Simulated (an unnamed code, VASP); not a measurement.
## Ta2Ti (Ta-Ti-Ta stack, (111) layers): VASP beside the unnamed code

Wanted: the spread between two codes on one cell, functional and k mesh. Of the first pair: The structure shown is the start of the unnamed-code relaxation below; VASP solves that cell, so the two are compared at the walk's first step.

Main program and level: unnamed code; plane waves, with VASP 6.6.1 beside it; PBE.

**1. Set-up**

The cell holds 3 atoms: 2 Ta and 1 Ti. Its edges and angles: a = 2.923 Å, b = 2.923 Å, c = 33.345 Å, α = 90.0°, β = 90.0°, γ = 120.0°. It derives from Ta2Ti. Vacuum lies along c. The height across the vacuum is the one that the program set for its solve, not the one typed.

**2. The unnamed code: relaxation, PBE**

The unnamed code runs on its default PAW (the set named soft_2) files.

The two programs are compared at the cell with which this relaxation starts, whose forces are those of its first step.

Contents of input.yaml:

```yaml
crystal:
  lattice:
    - [2.92265, 0.0, 0.0]
    - [-1.46133, 2.53109, 0.0]
    - [0.0, 0.0, 15.77267]
  atoms:
    - { symbol: Ta, position: [0.0, 0.0, 0.34870435] }
    - { symbol: Ti, position: [0.33333333, 0.66666667, 0.5] }
    - { symbol: Ta, position: [0.66666667, 0.33333333, 0.65129565] }
  periodic: [true, true, false]
kpoints:
  mp_grid: { grid: [12, 12, 1] }
hamiltonian:
  xc: pbe
scf:
  occupations: { method: gaussian, width: 0.1 }
output:
  forces: true
  stress: true
  eigenvalues: true
relax:
  adjacent_minimum: "off"
  f_tol: 0.005
  max_steps: 80
  cell: { stress_2d_tol: 0.02 }
```

Command:

```sh
$ dft run input.yaml --threads 4 --pin off --max-ram 16384MiB --backend cpu --events-out ev --progress --plain --runs-dir out
```

Numbers of over 12 decimals in the logs are rounded to 6 here.

What it wrote:

```text
Warning: crystal.periodic: the lattice vector that does not repeat stood 0.000° off the slab's normal, 15.773 Å along it as the deck builds it. The run solves the slab on a vector along the normal, 33.345 Å long, with every atom where it was (on the deck's vector they left 11.00 Å outside them, and the widest stretch free of ions among them is 2.39 Å). A fractional position that the run reports is one of the run's ce [...]
crystal.periodic: the lattice vector that does not repeat stood 0.000° off the slab's normal, 15.773 Å along it as the deck builds it. The run solves the slab on a vector along the normal, 33.345 Å long, with every atom where it was (on the deck's vector they left 11.00 Å outside them, and the widest stretch free of ions among them is 2.39 Å). A fractional position that the run reports is one of the run's cell, which [...]
Engine: dft, aarch64-unknown-linux-gnu
Pseudopotentials: kind: paw
Pseudopotential: Ta, paw, valence charge 13, recommended cutoff 420 eV (normal), Ta.paw
Pseudopotential: Ti, paw, valence charge 12, recommended cutoff 420 eV (normal), Ti.paw
Functional definition: PBE
  parameter kappa = 0.804
  parameter beta = 0.066725
  exchange = pbe_x(kappa = kappa, mu = beta*pi^2/3)
  correlation = pbe_c(beta = beta)
Crystal: 3 atoms, lattice volume = 246.672 Å³
Basis set: ecut = 420 eV, 4791 PW (Γ), exchange–correlation on 40×40×450 points (8 copies of the dense FFT grid, shifted against one another)
Bands: 23, of which v1, the nominal top of the filled ones, is band 19 counted from 1 (18 counted from 0)
Symmetry: 12 space group operations
Space group: P-3m1 (ITA 164), of the structure as read, at distance tolerance 6.3e-5 Å
k-points: 19 of 144
Non-local potential: Ta, projectors of the file, l = 0: 3, l = 1: 2, l = 2: 2, l = 3: 1
Non-local potential: Ti, projectors of the file, l = 0: 3, l = 1: 2, l = 2: 3, l = 3: 1
PAW form: soft (Blöchl's): semilocal exchange-correlation on the pseudo side does not see the compensation charge
PAW one-centre angular grid: Ta, 590 points (default); XC on 64 Gauss nodes
PAW one-centre angular grid: Ti, 590 points (default); XC on 64 Gauss nodes
Initial density: superposition of atomic densities (neutral atoms: chi_scale 0, normalization atom), corrected by the library's trained network
Initial wavefunctions: pseudopotential atomic-orbital guess
Functional: x = pbe(κ = 0.804, μ = 0.219515), c = pbe(β = 0.066725)
SCF iter   1: F=—  HF=-22361.572686 eV  |F-HF|=—  |Δ(HF+E_count)|=         —  Δρ=3.48e-3  dr2=1.34e-1  ethr=1.77e-3  ⟨swp⟩=11.0  Hψ=2966  notcnv=0
preconditioner: auto → LDOS  [metal: Δε(μ)=0.018 eV  Ē_g=2.883 eV  σ=0.100 eV  W_gap=0.10  n_scr=20 (ndim 8)  ℏωp=8.8 eV  f_vac=0.713  D(μ)=5.09/eV (n_scr^D=20)  β→1.0]
SCF iter   2: F=—  HF=-22361.574033 eV  |F-HF|=—  |Δ(HF+E_count)|=   1.35e-3  Δρ=1.56e-3  dr2=1.56e-2  ethr=3.52e-4  ⟨swp⟩=2.8  Hψ=869  notcnv=0  defer=1
[...]
SCF 4 converged in 6 iterations: F = -22361.616613 eV  dr2 = 4.84e-8
relax step   4: F+E_penalty+E_count = -22361.61661323 eV  Δ(F+E_penalty+E_count) = -2.035e-3 eV  max|allowed force component| = 3.614e-2 eV/Å  Δτ_max = 0.0097 Å  P = +0.046 N/m  Ω = 237.835 Å³  energy of the carried Pulay correction = +4.893e-4 eV  fix = [c, alpha, beta]  reactions: c +0.000 N/m  (6 SCF iters, dr2 threshold 3.00e-7 eV, accepted)
[...]
relax step   5: F+E_penalty+E_count = -22361.61691052 eV  Δ(F+E_penalty+E_count) = -2.973e-4 eV  max|allowed force component| = 5.270e-3 eV/Å  Δτ_max = 0.0094 Å  P = -0.019 N/m  Ω = 237.542 Å³  energy of the carried Pulay correction = +5.059e-4 eV  fix = [c, alpha, beta]  reactions: c -0.000 N/m  (6 SCF iters, dr2 threshold 8.16e-8 eV, accepted)
[...]
relax step   6: F+E_penalty+E_count = -22361.61691514 eV  Δ(F+E_penalty+E_count) = -4.616e-6 eV  max|allowed force component| = 1.834e-5 eV/Å  Δτ_max = 0.0011 Å  P = -0.000 N/m  Ω = 237.558 Å³  energy of the carried Pulay correction = +5.050e-4 eV  fix = [c, alpha, beta]  reactions: c -0.000 N/m  (6 SCF iters, dr2 threshold 1.74e-9 eV, accepted)
[...]
relax step   7: F+E_penalty+E_count = -22361.61648609 eV  Δ(F+E_penalty+E_count) = +4.290e-4 eV  max|allowed force component| = 4.007e-5 eV/Å  Δτ_max = 0.0000 Å  P = -0.008 N/m  Ω = 237.558 Å³  fix = [c, alpha, beta]  reactions: c -0.000 N/m  stress off target by 7.53e-3 N/m on what of the cell is left free  SCF on the basis re-selected at this cell (its energy is not comparable with the rows above)  (7 SCF iters)
basis re-selected at this cell: Δ(F+E_penalty+E_count) = +4.290e-4 eV, ΔP = -0.007 N/m vs the last step (what re-selecting the basis moved, of the pressure what is left beyond the Pulay correction that the steps carried, after the strain that the cell walked since its last selection, with what the two solves' SCF thresholds leave and, on support functions, any second-order correction that the steps lacked; it is no m [...]
SCF converged after 7 iterations
Free energy (F): -22361.616486 eV
Harris-Foulkes:  -22361.616486 eV  (|F-HF|=3.64e-12)
Internal energy: -22361.596454 eV  (E = F + TS)
E sigma→0 (E₀):  -22361.606470 eV
Entropy (-TS):   -0.020032 eV (-6.677 meV/atom)
Fermi energy:    -5.018288 eV
--- Per-component energies (eV) ---
  E_band       = -1205.568197
  E_kinetic    = 1001.278869
  E_local      = -111892.946842  (includes V_loc(G=0)·N_el)
  E_nonlocal   = 38.028076
  E_hartree    = 55285.134563
  E_xc         = -531.915646
  E_vxc        = -526.747603  (∫ρ·V_xc dr)
  E_paw        = -17840.124971  (= ΣΔE_a)
  E_vpaw       = -395.450305  (= ΣTr[D̂ρ^β])
  E_aug_tail   = 0.000431  (compensation charges beyond the density's cutoff)
  E_ewald      = 51578.949065
  E_smearing   = -0.020032  (= −TS)
  E_closure    = 0.000000  (closes the sum)
  Σ components = -22361.616486   (vs F -22361.616486, Δ=0.00e0)
--- Forces (eV/Å), atoms counted from 1 ---
  atom   1  Ta     0.00000000    -0.00000000    -0.00004007
  atom   2  Ti     0.00000000    -0.00000000     0.00000000
  atom   3  Ta    -0.00000000     0.00000000     0.00004007
  max |Σ_I F_I| component: 1.26e-29 eV/Å
--- 2D stress c σ (N/m, compression-positive) ---
       -0.007531       0.000000       0.000000
        0.000000      -0.007531      -0.000000
        0.000000      -0.000000      -0.000000
  P = ½ c Tr σ = -0.0075 N/m
--- Band table (eV; the first three rows and the last of 19) ---
  k-point 0: bands = [... 15 lower, -5.7662, -5.1856, -4.7583, -4.4635, -4.3383, -4.3383, -4.0516, -4.0516]
  k-point 1: bands = [... 15 lower, -5.7537, -5.1968, -4.8516, -4.8089, -4.4834, -4.2339, -4.1256, -4.0766]
  k-point 2: bands = [... 15 lower, -5.8949, -5.4882, -5.3840, -5.0488, -4.9834, -4.3794, -4.0111, -3.5906]
  k-point 18: bands = [... 15 lower, -6.0472, -6.0472, -5.5313, -5.1742, -5.1742, -5.1555, -5.1214, -2.8183]
--- Relaxed structure (6 steps of the walk, 5 accepted, 1 SCFs on fresh bases) ---
  F+E_penalty+E_count = -22361.61648609 eV   max|allowed force component| = 4.007e-5 eV/Å   (the final SCF, on the basis selected at the relaxed cell)
  cell:  # Å, volume = 237.5576 Å³
    - [2.868148, 2.8329179597036316e-6, 0]
    - [-1.434076, 2.483887, 0]
    - [0, 0, 33.345345439542]
  atoms:
    - { symbol: Ta, position: [0, 0, 0.164754] }
    - { symbol: Ti, position: [0.333333, 0.666667, 0.236505] }
    - { symbol: Ta, position: [0.666667, 0.333333, 0.308256] }
```

Elapsed: 18 s, on 4 threads of Arm Neoverse V1, shared host; peak memory 0.6 GiB.

**3. VASP: single point, PBE, start cell, pair 1**

The same cell, functional, mesh and smearing now go to VASP, with its own data sets.

Lines of VASP's logs that name or quote its potential files are left out.

Contents of INCAR:

```
SYSTEM = Ta2Ti
PREC = Accurate
ENCUT = 400
EDIFF = 1E-06
NELM = 120
ISMEAR = 0
SIGMA = 0.1
LREAL = .FALSE.
ALGO = Normal
GGA = PE
NBANDS = 23
LASPH = .TRUE.
LORBIT = 11
LWAVE = .FALSE.
LCHARG = .FALSE.
ISIF = 2
LDIPOL = .TRUE.
IDIPOL = 3
DIPOL = 0.5 0.5 0.237
LVHAR = .TRUE.
GGA_COMPAT = .FALSE.
NELMDL = -8
KPAR = 2
```

Contents of POSCAR:

```
Ta2Ti
1.0
    2.9226500000      0.0000030000      0.0000000000
   -1.4613280000      2.5310880000      0.0000000000
    0.0000000000      0.0000000000     33.3453450000
Ta Ti
2 1
Direct
    1.0000000000      0.0000000000      0.1649405337
    0.6666666666      0.3333333334      0.3080691173
    0.3333333333      0.6666666667      0.2365048255
```

Contents of KPOINTS:

```
Automatic mesh
0
Gamma
12 12 1
0 0 0
```

Potentials, in the order of the species: Ta_pv and Ti_sv (PBE family, release 64).

Command:

```sh
$ mpirun -np 2 vasp_std
```

What it wrote:

```text
[banner, memory and clock lines left out]
running    2 mpi-ranks, on    1 nodes
 distrk:  each k-point on    1 cores,    2 groups
 distr:  one band on    1 cores,    1 groups

 POSCAR found type information on POSCAR TaTi
 POSCAR found :  2 types and       3 ions
 LDA part: xc-table for (Slater+PW92), standard interpolation
 POSCAR, INCAR and KPOINTS ok, starting setup
 FFT: planning ... GRIDC
 FFT: planning ... GRID_SOFT
 FFT: planning ... GRID
 WAVECAR not read
 entering main loop
       N       E                     dE             d eps       ncg     rms          rms(c)
DAV:   1     0.192875067355E+03    0.19288E+03   -0.17424E+04  1290   0.102E+03
DAV:   2    -0.106543936893E+02   -0.20353E+03   -0.19695E+03  1060   0.297E+02
DAV:   3    -0.299716997162E+02   -0.19317E+02   -0.18498E+02  1620   0.697E+01
DAV:   4    -0.315668862574E+02   -0.15952E+01   -0.15812E+01  1195   0.153E+01
DAV:   5    -0.316897691074E+02   -0.12288E+00   -0.12282E+00  1256   0.352E+00
DAV:   6    -0.316917675219E+02   -0.19984E-02   -0.19976E-02  1213   0.548E-01
DAV:   7    -0.316917986064E+02   -0.31084E-04   -0.31084E-04  1279   0.698E-02
DAV:   8    -0.316917993033E+02   -0.69688E-06   -0.69695E-06  1174   0.937E-03    0.175E+01
DAV:   9    -0.291373812561E+02    0.25544E+01   -0.79952E+00   967   0.211E+01    0.744E+00
DAV:  10    -0.302107800257E+02   -0.10734E+01   -0.62603E+00  1395   0.167E+01    0.103E+01
DAV:  11    -0.288652256678E+02    0.13456E+01   -0.47859E+00  1279   0.157E+01    0.215E+00
DAV:  12    -0.288836838826E+02   -0.18458E-01   -0.22812E-01  1032   0.277E+00    0.905E-01
DAV:  13    -0.288732013274E+02    0.10483E-01   -0.52404E-02  1183   0.125E+00    0.371E-01
DAV:  14    -0.288731141166E+02    0.87211E-04   -0.49675E-03  1044   0.497E-01    0.138E-01
[...]
DAV:  18    -0.288737536295E+02   -0.22112E-03   -0.54657E-05  1068   0.260E-02    0.130E-02
DAV:  19    -0.288738554542E+02   -0.10182E-03   -0.12775E-05   982   0.187E-02    0.695E-03
DAV:  20    -0.288739190666E+02   -0.63612E-04   -0.56697E-06   886   0.108E-02    0.179E-03
DAV:  21    -0.288739537488E+02   -0.34682E-04   -0.19954E-06   711   0.588E-03    0.178E-03
DAV:  22    -0.288739703345E+02   -0.16586E-04   -0.51369E-07   686   0.285E-03    0.101E-03
DAV:  23    -0.288739767393E+02   -0.64048E-05   -0.15419E-07   572   0.169E-03    0.374E-04
DAV:  24    -0.288739794517E+02   -0.27125E-05   -0.51809E-08   501   0.987E-04    0.968E-05
DAV:  25    -0.288739803551E+02   -0.90336E-06   -0.25438E-08   479   0.546E-04
   1 F= -.28873980E+02 E0= -.28861305E+02  d E =-.253504E-01
```

OUTCAR, selected parts (step 3):

```text
ion  position               nearest neighbor table
   1  0.000  0.000  0.165-   3 2.92   3 2.92   3 2.92
   2  0.667  0.333  0.308-   3 2.92   3 2.92   3 2.92
   3  0.333  0.667  0.237-   2 2.92   1 2.92   1 2.92   2 2.92   2 2.92   1 2.92

  LATTYP: Found a hexagonal cell.
 ALAT       =     2.9226500000
 C/A-ratio  =    11.4092843823

 Subroutine GETGRP returns: Found 12 space group operations
 (whereof  6 operations were pure point group operations)

The static configuration has the point symmetry C_3v.
 The point group associated with its full space group is D_3d.

 Found     19 irreducible k-points:

   k-points           NKPTS =     19   k-points in BZ     NKDIM =     19   number of bands    NBANDS=     23

   dimension x,y,z NGX =    20 NGY =   20 NGZ =  224
   dimension x,y,z NGXF=    40 NGYF=   40 NGZF=  448

   ENCUT  =  400.0 eV  29.40 Ry    5.42 a.u.   4.77  4.77 54.38*2*pi/ulx,y,z

   NELECT =      34.0000    total number of electrons

 k-points in reciprocal lattice and weights: Automatic mesh
   0.00000000  0.00000000  0.00000000       0.007
   0.08333333  0.00000000  0.00000000       0.042
   0.16666667  0.00000000  0.00000000       0.042
   0.25000000  0.00000000  0.00000000       0.042
   0.33333333  0.00000000  0.00000000       0.042
   0.41666667  0.00000000  0.00000000       0.042
   0.50000000  0.00000000  0.00000000       0.021
   0.08333333  0.08333333  0.00000000       0.042
   0.16666667  0.08333333  0.00000000       0.083
[...]
0.33333333  0.25000000  0.00000000       0.083
   0.33333333  0.33333333  0.00000000       0.014

 dipolmoment           0.000000      0.000000      0.000000 electrons x Angstroem

 average (electrostatic) potential at core
       1 -44.9254       2 -44.9254       3 -83.1737

 E-fermi :  -2.3618

 k-point     1 :       0.0000    0.0000    0.0000
  band No.  band energies     occupation
    ...
     11      -9.1055      2.00000
     12      -8.3708      2.00000
     13      -6.1164      2.00000
     14      -2.9945      2.00000
     15      -2.4902      1.93064
     16      -2.0027      0.00000
     17      -1.7651      0.00000
     18      -1.7550      0.00000
     19      -1.7550      0.00000
     20      -1.4646      0.00000
    ...

 k-point     2 :       0.0833    0.0000    0.0000
  band No.  band energies     occupation
    ...
     11      -8.8558      2.00000
     12      -8.1012      2.00000
     13      -5.9164      2.00000
     14      -2.9949      2.00000
     15      -2.5240      1.97822
     16      -2.1668      0.00580
     17      -2.1000      0.00021
     18      -1.8441      0.00000
     19      -1.5802      0.00000
     20      -1.5608      0.00000
    ...

 k-point     3 :       0.1667    0.0000    0.0000
  band No.  band energies     occupation
    ...
     14      -3.1646      2.00000
     15      -2.8251      2.00000
     16      -2.7097      2.00000
     17      -2.3597      0.97581
     18      -2.3195      0.54967
     19      -1.6687      0.00000
     20      -1.3544      0.00000
     21      -1.1086      0.00000
     22      -1.0591      0.00000
     23      -0.4850      0.00000

  Total       -2.4028462     -2.4028469     -1.1522897      0.0000004      0.0000000      0.0000000
  in kB      -15.6069139    -15.6069182     -7.4843268      0.0000025      0.0000000      0.0000000
  external PRESSURE =     -12.8993863 kB  Pullay stress =       0.0000000 kB

  energy-cutoff  :      400.00
  volume of cell :      246.67
      direct lattice vectors                 reciprocal lattice vectors
     2.922650000  0.000003000  0.000000000     0.342155033  0.197543795  0.000000000
    -1.461328000  2.531088000  0.000000000    -0.000000406  0.395086780  0.000000000
     0.000000000  0.000000000 33.345345000     0.000000000  0.000000000  0.029989193

 POSITION                                       TOTAL-FORCE (eV/Angst)
 -----------------------------------------------------------------------------------
      0.00000      0.00000      5.50000        -0.000000      0.000000      0.215926
      1.46132      0.84370     10.27267        -0.000000     -0.000000     -0.215926
     -0.00000      1.68739      7.88634         0.000000     -0.000000     -0.000000
 -----------------------------------------------------------------------------------
    total drift:                                0.000000     -0.000000     -0.000022

  FREE ENERGIE OF THE ION-ELECTRON SYSTEM (eV)
  ---------------------------------------------------
  free  energy   TOTEN  =       -28.8739803551 eV

  energy  without entropy=      -28.8486299275  energy(sigma->0) =      -28.86130514

 vacuum level on the upper side and lower side of the slab         2.600         2.600

 total charge
# of ion       s       p       d       tot
------------------------------------------
    1        0.398   6.099   2.320   8.817
    2        0.398   6.099   2.320   8.817
    3        2.241   6.153   1.843  10.237
--------------------------------------------------
tot          3.036  18.351   6.484  27.870

[... 3 further parts left out ...]
```

The run ends at a pressure of -1.29 GPa, with forces up to 0.22 eV/Å.

**4. Differences**

Known differences besides the potentials themselves: the unnamed code cuts the interaction across the vacuum, VASP repeats the sheet with a dipole correction (LDIPOL); the data sets hold 38 valence electrons in the unnamed code (on its default PAW (the set named soft_2) files) and 34 in VASP; the cutoff is 420 eV in the unnamed code and 400 eV in VASP. Total energies have different zeros and are not compared.

Forces (eV/Å; atoms numbered as in POSCAR):

| atom | unnamed code x, y, z | VASP x, y, z |
| --- | --- | --- |
| Ta1 | 0.000, 0.000, 0.210 | 0.000, 0.000, 0.216 |
| Ta2 | 0.000, 0.000, -0.210 | 0.000, 0.000, -0.216 |
| Ti3 | 0.000, 0.000, 0.000 | 0.000, 0.000, 0.000 |

The forces differ by 2.6 meV/Å r.m.s., which is 2.6 % of the r.m.s. force of 0.102 eV/Å (both taken over all components). Where the cell holds vacuum, a pressure given here is an average over it and none of the material.

**5. The unnamed code: relaxation, PBE**

This run makes the geometry at which the two programs are then compared.

The structure compared here is the end of the unnamed-code relaxation.

This is the run of step 2 again, met here at its other cell.

**6. VASP: single point, PBE, relaxed cell, pair 2**

The same cell, functional, mesh and smearing now go to VASP, with its own data sets.

INCAR is that of step 3.

Contents of POSCAR:

```
Ta2Ti
1.0
    2.8681476439      0.0000028329      0.0000000000
   -1.4340762753      2.4838873050      0.0000000000
    0.0000000000      0.0000000000     33.3453454395
Ta Ti
2 1
Direct
    1.0000000000      0.0000000000      0.1647540011
    0.6666666666      0.3333333334      0.3082556438
    0.3333333333      0.6666666667      0.2365048224
```

KPOINTS is that of step 3.

Command:

```sh
$ mpirun -np 2 vasp_std
```

What it wrote:

```text
[... set-up lines as in an earlier step ...]
 entering main loop
       N       E                     dE             d eps       ncg     rms          rms(c)
DAV:   1     0.198645524844E+03    0.19865E+03   -0.17609E+04  1266   0.103E+03
DAV:   2    -0.109339223561E+02   -0.20958E+03   -0.20309E+03  1062   0.303E+02
DAV:   3    -0.298818784540E+02   -0.18948E+02   -0.18091E+02  1589   0.709E+01
DAV:   4    -0.315194180502E+02   -0.16375E+01   -0.16271E+01  1225   0.161E+01
[...]
DAV:  24    -0.289170838399E+02   -0.49236E-05   -0.16337E-07   600   0.229E-03    0.194E-04
DAV:  25    -0.289170853395E+02   -0.14997E-05   -0.39750E-08   500   0.806E-04    0.166E-04
DAV:  26    -0.289170855968E+02   -0.25723E-06   -0.93268E-09   479   0.391E-04
   1 F= -.28917086E+02 E0= -.28907073E+02  d E =-.200256E-01
```

Parts of OUTCAR (step 6):

```text
  Total       -0.1177508     -0.1177508     -0.1513642     -0.0000000      0.0000000     -0.0000000
  in kB       -0.7941555     -0.7941555     -1.0208572     -0.0000000      0.0000000     -0.0000000
  external PRESSURE =      -0.8697227 kB  Pullay stress =       0.0000000 kB

 POSITION                                       TOTAL-FORCE (eV/Angst)
 -----------------------------------------------------------------------------------
      0.00000      0.00000      5.49378        -0.000000      0.000000      0.005260
      1.43407      0.82796     10.27889         0.000000     -0.000000     -0.005260
     -0.00000      1.65593      7.88634         0.000000      0.000000      0.000000
 -----------------------------------------------------------------------------------
    total drift:                                0.000000      0.000000      0.000005

  FREE ENERGIE OF THE ION-ELECTRON SYSTEM (eV)
  ---------------------------------------------------
  free  energy   TOTEN  =       -28.9170855968 eV

  energy  without entropy=      -28.8970600431  energy(sigma->0) =      -28.90707282

[... 1 part as in an earlier step ...]

[... 2 further parts left out ...]
[key lines of the parts left out:]
E-fermi :  -2.3329
```

The run ends at a pressure of -0.09 GPa, with forces up to 0.0053 eV/Å.

[end of part 1 of 2]

[Lines on the potential files, build, host, timing and source positions are cut from VASP's logs without a mark.]

[Logs are printed without paths, hosts, clocks, repeated set-up lines and the standing remarks that a program may print on its own settings, such as how far it seeks lower states.]

[Hosts, paths, dates, database ids (printed as entryN), source tags and the programs' standing remarks are cut or masked in the printed files.]

[VASP runs that did not converge can be left out without a line of their own.]
